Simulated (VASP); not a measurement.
Level of theory: PBEsol GGA, VASP's PBE PAW potentials (set 64) (plane waves; VASP).

The input files of a VASP run:

**INCAR**
```
! general
SYSTEM  = CdGeAs2
PREC    = Accurate
ENCUT   = 400
LREAL   = .False.   ! projection in real space or not
LASPH   = .True.   ! aspherical one-centre terms
ICHARG  = 11

! electronic loop
EDIFF   = 1E-7   ! SCF stop (eV)
NELM    = 100   ! most electronic steps
ALGO    = Normal
LMAXMIX = 4   ! l cut-off of mixed one-centre charges

! smearing
ISMEAR  = 0   ! Gaussian
SIGMA   = 0.05   ! width (eV)

! functional
GGA     = PS

! output
LWAVE   = .False.
LCHARG  = .False.
LORBIT  = 11   ! lm-projected
```

**POSCAR**
```
CdGeAs2
1
   -2.9739398314     2.9739398314     5.6431956693
    2.9739398314    -2.9739398314     5.6431956693
    2.9739398314     2.9739398314    -5.6431956693
Cd Ge As
2 2 4
Direct
  0.0000000000   0.0000000000   0.0000000000
  0.7500000000   0.2500000000   0.5000000000
  0.5000000000   0.5000000000   0.0000000000
  0.2500000000   0.7500000000   0.5000000000
  0.8750000000   0.8495517722   0.4745517722
  0.1504482278   0.6250000000   0.0254482278
  0.3750000000   0.4004482278   0.5254482278
  0.5995517722   0.1250000000   0.9745517722
```

**KPOINTS**
```
k-points along high-symmetry lines
10
Line-mode
Reciprocal
  0.000000   0.000000   0.000000 ! GAMMA
  0.000000  -0.000000   0.500000 ! X

  0.000000  -0.000000   0.500000 ! X
  0.250000   0.250000   0.250000 ! P

  0.250000   0.250000   0.250000 ! P
  0.000000   0.500000  -0.000000 ! N

  0.000000   0.500000  -0.000000 ! N
  0.000000   0.000000   0.000000 ! GAMMA

  0.000000   0.000000   0.000000 ! GAMMA
  0.500000   0.500000  -0.500000 ! M

  0.500000   0.500000  -0.500000 ! M
  0.320069   0.679931  -0.320069 ! S

 -0.320069   0.320069   0.320069 ! S_0
  0.000000   0.000000   0.000000 ! GAMMA

  0.000000  -0.000000   0.500000 ! X
 -0.140138   0.140138   0.500000 ! R

  0.500000   0.500000  -0.140138 ! G
  0.500000   0.500000  -0.500000 ! M
```

POTCAR, in this order: Cd Ge_d As (PBE.64 set). Program: vasp_std. Read from the step before: CHGCAR.

The run wrote:

OSZICAR:
```
       N       E                     dE             d eps       ncg     rms          rms(c)
DAV:   1     0.623916188595E+03    0.62392E+03   -0.29653E+04  9822   0.238E+03
DAV:   2     0.638871347913E+02   -0.56003E+03   -0.54606E+03  7812   0.717E+02
DAV:   3    -0.268779506166E+02   -0.90765E+02   -0.88882E+02  8875   0.168E+02
DAV:   4    -0.319889736198E+02   -0.51110E+01   -0.50876E+01  9143   0.458E+01
DAV:   5    -0.320971095033E+02   -0.10814E+00   -0.10803E+00  9074   0.677E+00
DAV:   6    -0.321005206195E+02   -0.34111E-02   -0.34105E-02  9474   0.113E+00
DAV:   7    -0.321006688488E+02   -0.14823E-03   -0.14821E-03  9626   0.202E-01
DAV:   8    -0.321006764825E+02   -0.76338E-05   -0.76341E-05 10212   0.402E-02
DAV:   9    -0.321006766246E+02   -0.14213E-06   -0.14166E-06  9123   0.498E-03
DAV:  10    -0.321006766290E+02   -0.43638E-08   -0.45815E-08  6195   0.963E-04
   1 F= -.32100677E+02 E0= -.32100014E+02  d E =-.132497E-02
```

**OUTCAR**
```
 val. band max:        2.9844194175   @ k =  -0.0356   0.0356   0.0356

 cond. band min:       3.0447146786   @ k =  -0.0000   0.0000   0.0000



 k-point     1 :       0.0000    0.0000    0.0000
  band No.  band energies     occupation
      1     -21.8765      2.00000
      2     -21.8765      2.00000
      3     -21.8762      2.00000
      4     -21.8720      2.00000
      5     -21.8693      2.00000
      6     -21.8693      2.00000
      7     -21.8512      2.00000
      8     -21.8494      2.00000
      9     -21.8486      2.00000
     10     -21.8470      2.00000
     11      -9.9776      2.00000
     12      -7.8461      2.00000
     13      -7.8461      2.00000
     14      -7.8300      2.00000
     15      -6.3140      2.00000
     16      -5.4977      2.00000
     17      -5.4566      2.00000
     18      -5.4566      2.00000
     19      -5.3577      2.00000
     20      -5.2931      2.00000
     21      -5.2859      2.00000
     22      -5.2618      2.00000
     23      -5.0227      2.00000
     24      -5.0227      2.00000
     25      -5.0141      2.00000
     26      -3.7419      2.00000
     27      -1.2456      2.00000
     28      -1.0741      2.00000
     29      -1.0741      2.00000
     30      -0.7151      2.00000
     31      -0.2419      2.00000
     32       0.7318      2.00000
     33       0.7318      2.00000
     34       2.7343      2.00000
     35       2.8211      2.00000
     36       2.8211      2.00000
     37       3.0447      0.27937
     38       4.1657      0.00000
     39       4.5934      0.00000
     40       5.8145      0.00000
     41       5.8145      0.00000
     42       6.1917      0.00000
     43       6.8756      0.00000

 k-point     2 :       0.0000    0.0000    0.0556
  band No.  band energies     occupation
      1     -21.8765      2.00000
      2     -21.8765      2.00000
      3     -21.8762      2.00000
      4     -21.8721      2.00000
      5     -21.8694      2.00000
      6     -21.8694      2.00000
...
```

The density is held fixed in this step, so its total energy and stress have no physical meaning.

The compound is CdGeAs2 in the chalcopyrite structure. It was relaxed first.
